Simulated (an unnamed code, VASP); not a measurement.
# Cross-check of Si26PtC27 (Pt_Si) between VASP and the unnamed code

Wanted: the spread between two codes on one cell, functional and k mesh. Of the first pair: The structure shown is the start of the unnamed-code relaxation below; VASP solves that cell, so the two are compared at the walk's first step.

Method: plane waves, with VASP 6.6.1 beside it; r2SCAN, in the unnamed code.

## 1. The structure

The cell holds 54 atoms: 26 Si, 27 C and 1 Pt. Cell: a = 9.242 Å, b = 9.242 Å, c = 9.242 Å, α = 60.0°, β = 60.0°, γ = 60.0°. It derives from SiC (SiC (F-43m)). Nearest the centre at fractional (0.333, 0.667, 0.667): Pt54 at 0.05 Å, C44 at 1.86 Å, C43 at 1.91 Å, C35 at 1.91 Å, C41 at 1.92 Å, Si7 at 3.03 Å, Si17 at 3.05 Å, Si12 at 3.06 Å.

## 2. The unnamed code: relaxation, r2SCAN

The unnamed code runs on its PAW soft_1 files.

The two programs are compared at the cell with which this relaxation starts, whose forces are those of its first step.

input.yaml reads:

```yaml
crystal:
  lattice:
    - [0.0, 6.53488873, 6.53488873]
    - [6.53488873, 0.0, 6.53488873]
    - [6.53488873, 6.53488873, 0.0]
  atoms:
    - { symbol: Si, position: [0.0, 0.0, 0.0] }
    - { symbol: C, position: [0.08333333, 0.08333333, 0.08333333] }
    - { symbol: Si, position: [0.0, 0.0, 0.33333333] }
    - { symbol: C, position: [0.08333333, 0.08333333, 0.41666667] }
    - { symbol: Si, position: [0.0, 0.0, 0.66666667] }
    - { symbol: C, position: [0.08333333, 0.08333333, 0.75] }
    - { symbol: Si, position: [0.0, 0.33333333, 0.0] }
    - { symbol: C, position: [0.08333333, 0.41666667, 0.08333333] }
    - { symbol: Si, position: [0.0, 0.33333333, 0.33333333] }
    - { symbol: C, position: [0.08333333, 0.41666667, 0.41666667] }
    - { symbol: Si, position: [0.0, 0.33333333, 0.66666667] }
    - { symbol: C, position: [0.08333333, 0.41666667, 0.75] }
    - { symbol: Si, position: [0.0, 0.66666667, 0.0] }
    - { symbol: C, position: [0.08333333, 0.75, 0.08333333] }
    - { symbol: Si, position: [0.0, 0.66666667, 0.33333333] }
    - { symbol: C, position: [0.08333333, 0.75, 0.41666667] }
    - { symbol: Si, position: [0.0, 0.66666667, 0.66666667] }
    - { symbol: C, position: [0.08333333, 0.75, 0.75] }
    - { symbol: Si, position: [0.33333333, 0.0, 0.0] }
    - { symbol: C, position: [0.41666667, 0.08333333, 0.08333333] }
    - { symbol: Si, position: [0.33333333, 0.0, 0.33333333] }
    - { symbol: C, position: [0.41666667, 0.08333333, 0.41666667] }
    - { symbol: Si, position: [0.33333333, 0.0, 0.66666667] }
    - { symbol: C, position: [0.41666667, 0.08333333, 0.75] }
    - { symbol: Si, position: [0.33333333, 0.33333333, 0.0] }
    - { symbol: C, position: [0.41666667, 0.41666667, 0.08333333] }
    - { symbol: Si, position: [0.33333333, 0.33333333, 0.33333333] }
    - { symbol: C, position: [0.41666667, 0.41666667, 0.41666667] }
    - { symbol: Si, position: [0.33333333, 0.33333333, 0.66666667] }
    - { symbol: C, position: [0.41666667, 0.41666667, 0.75] }
    - { symbol: Si, position: [0.33333333, 0.66666667, 0.0] }
    - { symbol: C, position: [0.41666667, 0.75, 0.08333333] }
    - { symbol: Si, position: [0.33333333, 0.66666667, 0.33333333] }
    - { symbol: C, position: [0.41666667, 0.75, 0.41666667] }
    - { symbol: Pt, position: [0.33333333, 0.66666667, 0.66666667] }
    - { symbol: C, position: [0.41666667, 0.75, 0.75] }
    - { symbol: Si, position: [0.66666667, 0.0, 0.0] }
    - { symbol: C, position: [0.75, 0.08333333, 0.08333333] }
    - { symbol: Si, position: [0.66666667, 0.0, 0.33333333] }
    - { symbol: C, position: [0.75, 0.08333333, 0.41666667] }
    - { symbol: Si, position: [0.66666667, 0.0, 0.66666667] }
    - { symbol: C, position: [0.75, 0.08333333, 0.75] }
    - { symbol: Si, position: [0.66666667, 0.33333333, 0.0] }
    - { symbol: C, position: [0.75, 0.41666667, 0.08333333] }
    - { symbol: Si, position: [0.66666667, 0.33333333, 0.33333333] }
    - { symbol: C, position: [0.75, 0.41666667, 0.41666667] }
    - { symbol: Si, position: [0.66666667, 0.33333333, 0.66666667] }
    - { symbol: C, position: [0.75, 0.41666667, 0.75] }
    - { symbol: Si, position: [0.66666667, 0.66666667, 0.0] }
    - { symbol: C, position: [0.75, 0.75, 0.08333333] }
    - { symbol: Si, position: [0.66666667, 0.66666667, 0.33333333] }
    - { symbol: C, position: [0.75, 0.75, 0.41666667] }
    - { symbol: Si, position: [0.66666667, 0.66666667, 0.66666667] }
    - { symbol: C, position: [0.75, 0.75, 0.75] }
  host:
    repeats: [3, 3, 3]
    atoms:
      - { symbol: Si, position: [0.0, 0.0, 0.0] }
      - { symbol: C, position: [0.25, 0.25, 0.25] }
basis:
  ecutwfc: 500
  xc_grid: 2
hamiltonian:
  xc: r2scan
  pseudopotentials: { kind: paw, paw: { folder: soft_1 } }
kpoints:
  mp_grid: { grid: [2, 2, 2], shift: [0.5, 0.5, 0.5] }
magnetization:
  spin_polarized: true
  initial_magnetization: 2
  spin_locking: { lock_magnetization: hard }
scf:
  occupations: { method: fixed }
  max_iter: 100
output:
  forces: true
  charged_corrections:
    epsilon: 7.06
    static_epsilon: 10.43
    defect_position: [0.333333, 0.666667, 0.666667]
relax:
  f_tol: 0.02
  max_steps: 80
  random_displacement: { amplitude: 0.05, seed: 3931 }
checkpoint:
  write: "../q0_M2.relax.run"
  compress: false
  write_wavefunctions: true
  write_every: 100000
```

The run is started by

```console
$ dft run input.yaml --threads 4 --pin off --max-ram 7536MiB --backend cpu --events-out ev --progress --plain --runs-dir out
```

Numbers of over 12 decimals in the logs are rounded to 6 here.

The program printed:

```text
Warning: This run holds its total moment fixed (magnetization.spin_locking.lock_magnetization: hard) and mixes its density by anderson or broyden (scf.mixing.algorithm, typed or taken by auto). Slabs with a fixed moment have converged under broyden above another state at the same moment, at the default mixing steps and at smaller ones, and under scf.lower_state_search: standard, light or off a state that such a mixer [...]
Engine: dft, aarch64-unknown-linux-gnu
Pseudopotentials: kind: paw
Pseudopotential: Si, paw, valence charge 4, recommended cutoff 500 eV (meta_gga), soft_1/Si.paw
Pseudopotential: C, paw, valence charge 4, recommended cutoff 500 eV (meta_gga), soft_1/C.paw
Pseudopotential: Pt, paw, valence charge 18, recommended cutoff 500 eV (meta_gga), soft_1/Pt.paw
Functional definition: r2SCAN
  parameter k0 = 0.174
  parameter k1 = 0.065
  parameter a1 = 4.9479
  exchange = r2scan_x(k0 = k0, k1 = k1, a1 = a1)
  correlation = r2scan_c
Crystal: 54 atoms, lattice volume = 558.142 Å³
Basis set: ecut = 500 eV, 14163 PW (Γ), exchange–correlation on 144×144×144 points (8 copies of the dense FFT grid, shifted against one another)
Bands: 170, of which v1, the nominal top of the filled ones, is band 115 counted from 1 (114 counted from 0)
Symmetry: 1 space group operations
k-points: 4 of 8 (time reversal used)
Non-local potential: Si, projectors of the file, l = 0: 2, l = 1: 2, l = 2: 1
Non-local potential: C, projectors of the file, l = 0: 2, l = 1: 2, l = 2: 1
Non-local potential: Pt, projectors of the file, l = 0: 3, l = 1: 2, l = 2: 2, l = 3: 1
PAW form: soft (Blöchl's): semilocal exchange-correlation on the pseudo side does not see the compensation charge
PAW frozen core: Si, regenerated for the run's functional (the file was generated under x = pbe(κ = 0.804, μ = 0.219515), c = pbe(β = 0.066725))
PAW frozen core: C, regenerated for the run's functional (the file was generated under x = pbe(κ = 0.804, μ = 0.219515), c = pbe(β = 0.066725))
PAW frozen core: Pt, regenerated for the run's functional (the file was generated under x = pbe(κ = 0.804, μ = 0.219515), c = pbe(β = 0.066725))
PAW one-centre angular grid: Si, 302 points (default); XC on 160 Gauss nodes
PAW one-centre angular grid: C, 302 points (default); XC on 219 of its mesh's 2255 points in the sphere
PAW one-centre angular grid: Pt, 590 points (default); XC on 160 Gauss nodes
Initial density: superposition of atomic densities (chi_scale 0.1, normalization cell)
Starting moments: Σ|m| = 2 μB on 54 of 54 sites
Initial wavefunctions: pseudopotential atomic-orbital guess
Functional: x = r2scan, c = r2scan; τ floored in thin density (d = 2e-4 eV/Å³)
SCF iter   1: F=—  HF=-35996.643272 eV  |F-HF|=—  |Δ(HF+E_count)|=         —  Δρ=7.75e-2 (↑7.38e-2 ↓7.75e-2)  dr2=1.66e2  dr2_τ=4.13e0  dr2_m=1.24e-1  M=2.000 μB ∫|m|=2.000 μB  β_m=1.20  ethr=3.10e-3  ⟨swp⟩=5.0  Hψ=4692  notcnv=0  defer=412
preconditioner: auto → Resta (q_TF=auto, 2.354 Å⁻¹)  ε∞=4.0  [insulator: Δε(μ)=0.047 eV  Ē_g=13.498 eV  n_scr=112 (ndim 8)  ℏωp=23.4 eV  f_vac=0.000  ε∞_Penn≈4.0]
spin=Collinear: Resta preconditioning applied to the charge; magnetization (m = ρ↑ − ρ↓) channel mixes plain (no charge-response kernel on spin).
SCF iter   2: F=—  HF=-35965.343446 eV  |F-HF|=—  |Δ(HF+E_count)|=    3.13e1  Δρ=4.24e-2 (↑4.24e-2 ↓4.18e-2)  dr2=4.67e1  dr2_τ=4.32e-1  dr2_m=1.36e-2  M=2.000 μB ∫|m|=2.054 μB  β_m=1.20  ethr=3.10e-3  ⟨swp⟩=3.0  Hψ=2407  notcnv=0  defer=418  κ⁻¹=1.0e0(r=1)
SCF iter   3: F=—  HF=-35956.815278 eV  |F-HF|=—  |Δ(HF+E_count)|=    8.53e0  Δρ=1.93e-2 (↑1.90e-2 ↓1.93e-2)  dr2=7.32e0  dr2_τ=4.82e-2  dr2_m=8.61e-3  M=2.000 μB ∫|m|=2.056 μB  β_m=1.20  ethr=3.10e-3  ⟨swp⟩=2.9  Hψ=2319  notcnv=0  defer=418  κ⁻¹=1.0e-1(r=2)
SCF iter   4: F=—  HF=-35956.915783 eV  |F-HF|=—  |Δ(HF+E_count)|=   1.01e-1  Δρ=1.05e-2 (↑1.05e-2 ↓1.04e-2)  dr2=1.43e0  dr2_τ=8.01e-3  dr2_m=9.24e-4  M=2.000 μB ∫|m|=2.052 μB  β_m=1.20  ethr=3.10e-3  ⟨swp⟩=3.0  Hψ=2269  notcnv=0  defer=418  κ⁻¹=8.3e-3(r=3)
SCF iter   5: F=—  HF=-35957.139029 eV  |F-HF|=—  |Δ(HF+E_count)|=   2.23e-1  Δρ=5.12e-3 (↑5.12e-3 ↓5.08e-3)  dr2=3.46e-1  dr2_τ=2.47e-3  dr2_m=1.98e-4  M=2.000 μB ∫|m|=2.052 μB  β_m=1.20  ethr=6.20e-4  ⟨swp⟩=2.0  Hψ=984  notcnv=0  defer=422  κ⁻¹=1.4e-3(r=4)
[...]
k-point 2 ↑: bands = [... 111 lower, 9.1314, 9.2082, 9.4804, 10.5319, 10.8816, 11.1539, 12.3098, 13.3752, ... 51 higher]
  k-point 3 ↓: bands = [... 111 lower, 9.1819, 9.2597, 9.5643, 10.9650, 11.5926, 11.6614, 12.3993, 13.4061, ... 51 higher]
--- Relaxed structure (10 steps of the walk, 9 accepted, 0 SCFs on fresh bases) ---
  F+E_penalty+E_count = -35959.87419828 eV   max|allowed force component| = 1.979e-3 eV/Å
  atoms:
    - { symbol: Si, position: [-0.000684287, 0.000208372, -9.132907937180152e-5] }
    - { symbol: C, position: [0.082641, 0.083597, 0.083326] }
    - { symbol: Si, position: [-0.000745354, 9.303333286541846e-5, 0.333336] }
    - { symbol: C, position: [0.082550, 0.083701, 0.416634] }
    - { symbol: Si, position: [-0.0016324, 0.00262986, 0.665984] }
    - { symbol: C, position: [0.082725, 0.083659, 0.749889] }
    - { symbol: Si, position: [-0.00102351, 0.333533, 7.475337295059781e-6] }
    - { symbol: C, position: [0.081996, 0.416553, 0.084106] }
    - { symbol: Si, position: [-0.00107481, 0.333467, 0.333657] }
    - { symbol: C, position: [0.082438, 0.416994, 0.416620] }
    - { symbol: Si, position: [-0.00114709, 0.333422, 0.666717] }
    - { symbol: C, position: [0.081851, 0.416411, 0.750185] }
    - { symbol: Si, position: [-0.00181927, 0.665892, 0.00301035] }
    - { symbol: C, position: [0.082663, 0.750338, 0.083407] }
    - { symbol: Si, position: [-0.000699408, 0.667183, 0.333042] }
    - { symbol: C, position: [0.082408, 0.750339, 0.416346] }
    - { symbol: Si, position: [-0.00180809, 0.665676, 0.665720] }
    - { symbol: C, position: [0.062176, 0.755111, 0.757174] }
    - { symbol: Si, position: [0.332583, 0.000204491, -0.000161329] }
    - { symbol: C, position: [0.416196, 0.083602, 0.083025] }
    - { symbol: Si, position: [0.332266, 0.00298492, 0.332029] }
    - { symbol: C, position: [0.416019, 0.084276, 0.416366] }
    - { symbol: Si, position: [0.332675, 0.00269119, 0.666035] }
    - { symbol: C, position: [0.415880, 0.084099, 0.749924] }
    - { symbol: Si, position: [0.331333, 0.332744, 0.0029985] }
    - { symbol: C, position: [0.415780, 0.417229, 0.083390] }
    - { symbol: Si, position: [0.332629, 0.333856, 0.333029] }
    - { symbol: C, position: [0.415787, 0.416956, 0.416336] }
    - { symbol: Si, position: [0.331116, 0.332746, 0.665709] }
    - { symbol: C, position: [0.420549, 0.396757, 0.757139] }
    - { symbol: Si, position: [0.332477, 0.667045, 0.00152874] }
    - { symbol: C, position: [0.415870, 0.750426, 0.083433] }
    - { symbol: Si, position: [0.331907, 0.666454, 0.332239] }
    - { symbol: C, position: [0.422690, 0.757210, 0.395500] }
    - { symbol: Pt, position: [0.332411, 0.666979, 0.666887] }
    - { symbol: C, position: [0.423801, 0.758375, 0.757018] }
    - { symbol: Si, position: [0.665847, 0.000393506, 0.000297393] }
    - { symbol: C, position: [0.749289, 0.083848, 0.083149] }
    - { symbol: Si, position: [0.665936, 0.000488106, 0.333193] }
    - { symbol: C, position: [0.749241, 0.083792, 0.416683] }
    - { symbol: Si, position: [0.665640, 0.000196144, 0.666510] }
    - { symbol: C, position: [0.748790, 0.083353, 0.750409] }
    - { symbol: Si, position: [0.665650, 0.333877, -9.700975022264302e-5] }
    - { symbol: C, position: [0.749041, 0.417198, 0.083323] }
    - { symbol: Si, position: [0.665546, 0.333804, 0.333330] }
    - { symbol: C, position: [0.749161, 0.417096, 0.416624] }
    - { symbol: Si, position: [0.668072, 0.332932, 0.665971] }
    - { symbol: C, position: [0.749089, 0.417292, 0.749885] }
    - { symbol: Si, position: [0.665652, 0.667139, -0.00015852] }
    - { symbol: C, position: [0.749048, 0.750749, 0.083030] }
    - { symbol: Si, position: [0.668444, 0.666813, 0.332026] }
    - { symbol: C, position: [0.749723, 0.750576, 0.416363] }
    - { symbol: Si, position: [0.668121, 0.667241, 0.666031] }
    - { symbol: C, position: [0.749538, 0.750438, 0.749925] }
```

The job ended after 8.9 min (4 threads of Arm Neoverse V2, shared host; peak memory 3.4 GiB).

## 3. VASP: single point, r2SCAN, start cell, pair 1

The same cell, functional and mesh now go to VASP, with its own data sets.

Lines of VASP's logs that name or quote its potential files are left out.

INCAR reads:

```
SYSTEM = Si26PtC27
PREC = Accurate
ENCUT = 580
EDIFF = 1E-06
NELM = 200
ISMEAR = 0
SIGMA = 0.01
LREAL = Auto
ALGO = Normal
METAGGA = R2SCAN
LASPH = .TRUE.
NBANDS = 148
ISPIN = 2
MAGMOM = 0 0 0 0 0 0 0 0 0.01 -0 0 0 0 0 0.01 0 0.01 0 0 -0 0 0 0 -0 0 0 0 0 0 0 0 0 0 0 0.08 0.02 0 0.04 0 0 0.08 0.04 0.11 0.17 0 0 0 0 0 0 0.02 0 0.04 0.36
LMAXMIX = 4
LORBIT = 11
LWAVE = .FALSE.
LCHARG = .FALSE.
ISIF = 2
ISYM = 0
NUPDOWN = 2
GGA_COMPAT = .FALSE.
LMIXTAU = .TRUE.
```

POSCAR reads:

```
Si26PtC27
1.0
    0.0000000000      6.5348887282      6.5348887282
    6.5348887282      0.0000000000      6.5348887282
    6.5348887282      6.5348887282      0.0000000000
Si C Pt
26 27 1
Direct
    0.9945022782      0.0047038291      0.0021108240
    0.0026224624      0.9951724503      0.3308353960
    0.9987875080      0.9942624119      0.6701433922
    0.9939975260      0.3335621448      0.0011849475
    0.0046147687      0.3334188370      0.3273644111
    0.9934675246      0.3350343198      0.6682751890
    0.0058424101      0.6668346901      0.9952175926
    0.0054922129      0.6632539864      0.3349925440
    0.9950744379      0.6724697516      0.6658970307
    0.3312144384      0.9999518737      0.0061678939
    0.3280362664      0.0047368060      0.3316276053
    0.3330107199      0.0000061210      0.6614218206
    0.3284446896      0.3316006730      0.0055150901
    0.3395462558      0.3291147087      0.3326151508
    0.3355914831      0.3364704575      0.6601581418
    0.3289332213      0.6639658578      0.0017236713
    0.3365576816      0.6688467366      0.3344251281
    0.6703674205      0.0039225611      0.9966370506
    0.6649927307      0.9964335276      0.3321267722
    0.6625599425      0.9964864742      0.6708629148
    0.6663962741      0.3350429657      0.0045009948
    0.6721184067      0.3350430422      0.3293967334
    0.6644209535      0.3333380400      0.6728362460
    0.6601465885      0.6686535428      0.0013159367
    0.6612165378      0.6702143957      0.3315973064
    0.6621866385      0.6659355929      0.6727621820
    0.0794745743      0.0895007588      0.0833932333
    0.0804661750      0.0827408886      0.4137068912
    0.0876630841      0.0826346894      0.7441400615
    0.0796047984      0.4208536081      0.0794295850
    0.0832634682      0.4112554340      0.4167393835
    0.0826763121      0.4168403799      0.7448582068
    0.0890504834      0.7497489558      0.0782708048
    0.0835707420      0.7560596217      0.4145030792
    0.0800022803      0.7457155282      0.7540197247
    0.4125387764      0.0825126521      0.0820271044
    0.4216534687      0.0790539092      0.4135642721
    0.4147882409      0.0893941771      0.7500920373
    0.4195470824      0.4109510677      0.0873545861
    0.4147036947      0.4190427127      0.4214077109
    0.4137643520      0.4126569116      0.7557089654
    0.4156379111      0.7544592884      0.0776359814
    0.4123006698      0.7513820364      0.4140893767
    0.4107480038      0.7491790149      0.7536193354
    0.7497765767      0.0891832324      0.0825745506
    0.7539947052      0.0802187339      0.4202574235
    0.7537751911      0.0769448450      0.7514828797
    0.7495243919      0.4216983050      0.0776922946
    0.7552661117      0.4123557588      0.4137632808
    0.7516266465      0.4219963973      0.7452384734
    0.7516158582      0.7536740417      0.0844592805
    0.7447787870      0.7544487297      0.4194183886
    0.7454233274      0.7507158429      0.7557794333
    0.3272317386      0.6669750904      0.6710525890
```

KPOINTS reads:

```
Points of the shifted mesh
8
Reciprocal
 0.2500000000  0.2500000000  0.2500000000 1
 0.2500000000  0.2500000000  0.7500000000 1
 0.2500000000  0.7500000000  0.2500000000 1
 0.2500000000  0.7500000000  0.7500000000 1
 0.7500000000  0.2500000000  0.2500000000 1
 0.7500000000  0.2500000000  0.7500000000 1
 0.7500000000  0.7500000000  0.2500000000 1
 0.7500000000  0.7500000000  0.7500000000 1
```

The projector-augmented-wave data sets are Si, C and Pt (PBE family, release 64).

The run is started by

```console
$ export OMP_NUM_THREADS=3
$ mpirun -np 1 vasp_std
```

The program printed:

```text
[banner, memory and clock lines left out]
running    1 mpi-ranks, on    1 nodes
[...]
Offloading initialized ...    1 GPUs detected
[...]
|                                                                             |
|               ----> ADVICE to this user running VASP <----                  |
|                                                                             |
|     You enforced a specific xc type in the INCAR file but a different       |
|     [... a line on the potential file left out ...]
|     I HOPE YOU KNOW WHAT YOU ARE DOING!                                     |
|                                                                             |

 LDA part: xc-table for (None), standard interpolation
 POSCAR, INCAR and KPOINTS ok, starting setup
[...]
entering main loop
       N       E                     dE             d eps       ncg     rms          rms(c)
DAV:   1     0.631636741114E+03    0.63164E+03   -0.11266E+05  4736   0.153E+03
DAV:   2    -0.556289065627E+03   -0.11879E+04   -0.11237E+04  5760   0.262E+02
DAV:   3    -0.641083545784E+03   -0.84794E+02   -0.83649E+02  5728   0.652E+01
DAV:   4    -0.643076122733E+03   -0.19926E+01   -0.19819E+01  5752   0.107E+01
[...]
DAV:  15    -0.556669567871E+03   -0.10699E-04   -0.68993E-05  5448   0.226E-02    0.138E-02
DAV:  16    -0.556669569952E+03   -0.20811E-05   -0.35429E-06  4400   0.576E-03    0.664E-03
DAV:  17    -0.556669570496E+03   -0.54442E-06   -0.70396E-07  2856   0.253E-03
   1 F= -.55666957E+03 E0= -.55666957E+03  d E =-.876840E-07  mag=     2.0000
```

OUTCAR, selected parts (step 3):

```text
  FREE ENERGIE OF THE ION-ELECTRON SYSTEM (eV)
  ---------------------------------------------------
  free  energy   TOTEN  =      -556.6695704965 eV

  energy  without entropy=     -556.6695704088  energy(sigma->0) =     -556.66957045

 magnetization (x)
# of ion       s       p       d       tot
------------------------------------------
    1        0.000   0.001   0.000   0.001
    2        0.000   0.001   0.000   0.001
    3        0.003   0.006   0.000   0.009
    4        0.000   0.001   0.000   0.001
    5       -0.000   0.000   0.000  -0.000
    6       -0.000  -0.000   0.000  -0.001
    7        0.003   0.006   0.000   0.010
    8       -0.000  -0.000   0.000  -0.000
    9        0.004   0.007   0.000   0.011
   10       -0.000  -0.001   0.000  -0.001
   11        0.001   0.002   0.000   0.004
   12        0.001   0.004   0.000   0.005
   13        0.002   0.003   0.000   0.005
[...]
--------------------------------------------------
tot          0.112   0.708   0.371   1.191
```

SCAN-type functionals tend to overstate the moments of itinerant magnets.

## 4. Side by side

Known differences besides the potentials themselves: VASP starts from the moments at which the unnamed code ended; VASP keeps PBE cores, the unnamed code makes them for the functional; fixed occupations in the unnamed code, narrow Gaussian smearing in VASP; the data sets hold 230 valence electrons in the unnamed code (on its PAW soft_1 files) and 222 in VASP; the cutoff is 500 eV in the unnamed code and 580 eV in VASP (PREC = Accurate, projectors in real space). Total energies have different zeros and are not compared.

Forces on 8 of the 54 atoms, those with the largest forces and the largest differences (eV/Å; atoms numbered as in POSCAR):

```csv
atom,"unnamed code x, y, z","VASP x, y, z"
Si10,"-0.974, -1.830, 0.164","-0.974, -1.841, 0.201"
Si17,"-0.780, -1.292, -1.147","-0.808, -1.282, -1.186"
C35,"2.081, -3.158, -2.037","2.130, -3.267, -1.959"
C40,"-1.695, -0.709, 1.047","-1.693, -0.705, 1.040"
C41,"-1.933, 1.983, -1.698","-2.162, 2.093, -1.767"
C43,"-1.245, -1.435, 2.764","-1.202, -1.477, 2.741"
C44,"2.408, 3.136, 3.101","2.532, 3.113, 3.187"
Pt54,"-1.675, 0.059, 0.302","-1.673, -0.074, 0.419"
```

The forces differ by 36 meV/Å r.m.s., which is 3.5 % of the r.m.s. force of 1.010 eV/Å (both taken over all components). Moments aren't recorded for both runs of this pair, so they may hold unlike magnetic states.

## 5. The unnamed code: relaxation, r2SCAN

This run makes the geometry at which the two programs are then compared.

The structure compared here is the end of the unnamed-code relaxation.

This is the run of step 2 again, met here at its other cell.

(Continued in part 2 of 2.)

[Lines on the potential files, build, host, timing and source positions are cut from VASP's logs without a mark.]

[Logs are printed without paths, hosts, clocks, repeated set-up lines and the standing remarks that a program may print on its own settings, such as how far it seeks lower states.]

[Hosts, paths, dates, database ids (printed as entryN), source tags and the programs' standing remarks are cut or masked in the printed files.]

[VASP runs that did not converge can be left out without a line of their own.]
